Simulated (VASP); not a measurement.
Output of a VASP run:

### OSZICAR
```
       N       E                     dE             d eps       ncg     rms          rms(c)
DAV:   1    -0.759230444086E+02   -0.75923E+02   -0.30400E-05  1458   0.603E-02    0.639E-03
DAV:   2    -0.759230429248E+02    0.14837E-05   -0.13118E-05  1351   0.252E-02    0.401E-03
DAV:   3    -0.759230426113E+02    0.31351E-06   -0.81043E-06  1167   0.174E-02    0.281E-03
DAV:   4    -0.759230424826E+02    0.12871E-06   -0.13231E-06   847   0.645E-03
   1 F= -.75923042E+02 E0= -.75923042E+02  d E =-.943252E-12
```

### OUTCAR
```
------------------------ aborting loop because EDIFF is reached ----------------------------------------
  FORCE on cell =-STRESS in cart. coord.  units (eV):
  Direction    XX          YY          ZZ          XY          YZ          ZX
  --------------------------------------------------------------------------------------
  Total       -3.7741370     -3.7741370     -1.4382849      0.0000000      0.0000000     -0.0000000
  in kB      -17.4409201    -17.4409201     -6.6465559      0.0000000      0.0000000     -0.0000000
  external PRESSURE =     -13.8427987 kB  Pullay stress =       0.0000000 kB
  volume of cell :      346.70
      direct lattice vectors                 reciprocal lattice vectors
     3.421891541  0.000000000  0.000000000     0.292236030  0.000000000  0.000000000
     0.000000000  3.421891541  0.000000000     0.000000000  0.292236030  0.000000000
     0.000000000  0.000000000 29.609179642     0.000000000  0.000000000  0.033773310
 POSITION                                       TOTAL-FORCE (eV/Angst)
 -----------------------------------------------------------------------------------
      0.00000      1.71095      8.78898         0.000000     -0.000000      0.015241
      0.00000      1.71095     13.59576         0.000000     -0.000000     -0.012122
      1.71095      0.00000     11.14774         0.000000      0.000000      0.021595
      0.00000      1.71095     18.46144        -0.000000     -0.000000     -0.021595
      1.71095      0.00000     16.01342         0.000000      0.000000      0.012122
      1.71095      0.00000     20.82020        -0.000000      0.000000     -0.015241
      1.71095      0.00000      8.77211        -0.000000      0.000000      0.007852
      0.00000      1.71095     11.15820         0.000000     -0.000000      0.009178
      1.71095      0.00000     13.59011         0.000000      0.000000      0.003002
      0.00000      1.71095     16.01907        -0.000000      0.000000     -0.003002
      1.71095      0.00000     18.45098        -0.000000      0.000000     -0.009178
      0.00000      1.71095     20.83707         0.000000      0.000000     -0.007852
 -----------------------------------------------------------------------------------
    total drift:                                0.000000      0.000000      0.000000
  FREE ENERGIE OF THE ION-ELECTRON SYSTEM (eV)
  ---------------------------------------------------
  free  energy   TOTEN  =       -75.9230424826 eV

  energy  without entropy=      -75.9230424826  energy(sigma->0) =      -75.92304248

 total charge

# of ion       s       p       d       tot
------------------------------------------
    1        1.560   3.418   0.000   4.978
    2        1.559   3.446   0.000   5.005
    3        1.559   3.447   0.000   5.007
    4        1.559   3.447   0.000   5.007
    5        1.559   3.446   0.000   5.005
    6        1.560   3.418   0.000   4.978
    7        2.036   5.864   0.277   8.177
    8        2.040   5.879   0.296   8.215
    9        2.039   5.877   0.288   8.204
   10        2.039   5.877   0.288   8.204
   11        2.040   5.879   0.296   8.215
   12        2.036   5.864   0.277   8.177
--------------------------------------------------
tot         21.587  55.861   1.723  79.172
```
(Selected blocks of OUTCAR.)

**POSCAR**
```
CaO(100) slab
1
    3.4218915410     0.0000000000     0.0000000000
    0.0000000000     3.4218915410     0.0000000000
    0.0000000000     0.0000000000    29.6091796417
O Ca
6 6
Direct
  1.0000000000   0.5000000000   0.2968328526
  0.0000000000   0.5000000000   0.4591739612
  0.5000000000   0.0000000000   0.3764960883
  1.0000000000   0.5000000000   0.6235039117
  0.5000000000   0.0000000000   0.5408260388
  0.5000000000   0.0000000000   0.7031671474
  0.5000000000   0.0000000000   0.2962633096
  0.0000000000   0.5000000000   0.3768494930
  0.5000000000   0.0000000000   0.4589828769
  1.0000000000   0.5000000000   0.5410171231
  0.5000000000   0.0000000000   0.6231505070
  0.0000000000   0.5000000000   0.7037366904
```

Task: Write an INCAR and KPOINTS that could have produced this output.

Result: This is not unique; one that fits is the input of the run itself, PBE GGA, plane waves, VASP's PBE PAW potentials (set 64).

### INCAR
```
ALGO=Normal
DIPOL=0.5 0.5 0.5
EDIFF=1E-6
ENCUT=450
GGA=PE
IDIPOL=3
ISMEAR=0
LASPH=.True.
LCHARG=.False.
LDIPOL=.True.
LORBIT=11
LREAL=.False.
LVHAR=.True.
LWAVE=.False.
NELM=100
NELMIN=4
PREC=Normal
SIGMA=0.05
SYSTEM=CaO(100) slab
```

File KPOINTS:
```
Automatic
0
gamma
6 6 1
```

POTCAR, in this order: O Ca_sv (PBE.64 set). Program: vasp_std. Read from the step before: WAVECAR.

At this cut-off the stress carries a Pulay error, which pulls relaxed volumes low.

The cell is a thin slab with vacuum, built from CaO (rock salt): (100) face.
